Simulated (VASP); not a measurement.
```
CELL_PARAMETERS angstrom
     -0.02468     2.46769     2.46769
      2.46769    -0.02468     2.46769
      2.44301     2.44301     0.00000
ATOMIC_POSITIONS crystal
  Eu 0.00000 0.00000 0.00000
  O  0.50000 0.50000 0.50000
```

Level of theory: r2SCAN meta-GGA, VASP's PBE PAW potentials (set 64) (plane waves; VASP 6.6.1). Numerical set-up: 600 eV cut-off, 8×8×8 Γ-centred mesh, Gaussian smearing of 0.050 eV, potentials Eu_2 O.

The 4f electrons are frozen in the core of the lanthanide potential, so 4f levels, which can set the real gap, and their magnetism are missing.

**Question.** Give the stress tensor in GPa (positive for a compressed cell).

**Answer.** 
```
-0.21   1.14   0.00
 1.14  -0.21   0.00
 0.00   0.00  -0.24
```
The pressure is its mean diagonal, -0.22 GPa.

The compound is EuO in the rock salt structure. This cell was strained or had an atom moved on purpose.
